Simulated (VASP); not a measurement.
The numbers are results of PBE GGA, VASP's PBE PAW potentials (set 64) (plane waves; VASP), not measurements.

VASP ran on this input.

**KPOINTS**
```
Regular mesh
0
Gamma
  11 11 11
0 0 0
```

INCAR:
```
LCHARG=F
ISMEAR=1
PREC=Accurate
LMAXMIX=4
LASPH=T   ! aspherical one-centre terms
SYSTEM=V
NELM=100
GGA=PE
ALGO=Normal   ! blocked Davidson
EDIFF=1E-6   ! SCF stop (eV)
LWAVE=F
ISIF=2   ! forces and stress, cell fixed
ENCUT=400
SIGMA=0.1   ! width (eV)
LREAL=F   ! projection in real space or not
```

**POSCAR**
```
V
1.0
 -1.5464830000   1.5425200000   1.5024300000
  1.5464830000  -1.5425200000   1.5024300000
  1.5464830000   1.5425200000  -1.5024300000
V
1
Cartesian
  0.0000000000   0.0000000000   0.0000000000
```

POTCAR, in this order: V_sv (PBE.64 set). Program: vasp_std.

The resulting files:

OSZICAR:
```
       N       E                     dE             d eps       ncg     rms          rms(c)
DAV:   1     0.717172725178E+02    0.71717E+02   -0.64139E+03  4330   0.117E+03
DAV:   2    -0.915187049558E+01   -0.80869E+02   -0.79013E+02  4450   0.329E+02
DAV:   3    -0.104550158005E+02   -0.13031E+01   -0.12754E+01  4542   0.484E+01
DAV:   4    -0.104628018122E+02   -0.77860E-02   -0.77295E-02  4374   0.396E+00
DAV:   5    -0.104628752806E+02   -0.73468E-04   -0.73467E-04  4494   0.387E-01    0.168E+01
DAV:   6    -0.898664920799E+01    0.14762E+01   -0.64668E+00  4338   0.369E+01    0.132E+00
DAV:   7    -0.896799379168E+01    0.18655E-01   -0.24546E-02  4338   0.258E+00    0.819E-01
DAV:   8    -0.895858054447E+01    0.94132E-02   -0.68898E-03  4376   0.134E+00    0.611E-02
DAV:   9    -0.895862114091E+01   -0.40596E-04   -0.10975E-04  4336   0.165E-01    0.290E-02
DAV:  10    -0.895862423366E+01   -0.30928E-05   -0.93258E-06  4374   0.428E-02    0.295E-03
DAV:  11    -0.895862426282E+01   -0.29162E-07   -0.74023E-07  2218   0.141E-02
   1 F= -.89586243E+01 E0= -.89587803E+01  d E =0.468125E-03
```

OUTCAR:
```
------------------------ aborting loop because EDIFF is reached ----------------------------------------
  FORCE on cell =-STRESS in cart. coord.  units (eV):
  Direction    XX          YY          ZZ          XY          YZ          ZX
  --------------------------------------------------------------------------------------
  Total       -1.1402654     -1.1208276     -0.8154774      0.0000000     -0.0000000      0.0000000
  in kB     -127.4342975   -125.2619603    -91.1364960      0.0000000     -0.0000000      0.0000000
  external PRESSURE =    -114.6109180 kB  Pullay stress =       0.0000000 kB
  volume of cell :       14.34
      direct lattice vectors                 reciprocal lattice vectors
    -1.546483000  1.542520000  1.502430000     0.000000000  0.324144906  0.332794207
     1.546483000 -1.542520000  1.502430000     0.323314256  0.000000000  0.332794207
     1.546483000  1.542520000 -1.502430000     0.323314256  0.324144906  0.000000000
 POSITION                                       TOTAL-FORCE (eV/Angst)
 -----------------------------------------------------------------------------------
      0.00000      0.00000      0.00000        -0.000000      0.000000     -0.000000
 -----------------------------------------------------------------------------------
    total drift:                                0.000000     -0.000000      0.000000
  FREE ENERGIE OF THE ION-ELECTRON SYSTEM (eV)
  ---------------------------------------------------
  free  energy   TOTEN  =        -8.9586242628 eV

  energy  without entropy=       -8.9590923877  energy(sigma->0) =       -8.95878030
```
(Selected blocks of OUTCAR.)

The crystal is bcc V with its cell strained to body-centred orthorhombic. The cell was not relaxed at this level. The run is one of a series of settings (KPOINTS 11×11×11 Γ-centred mesh against the base run), some of them coarse on purpose. The run is not spin-polarised, so no magnetic state was tried.
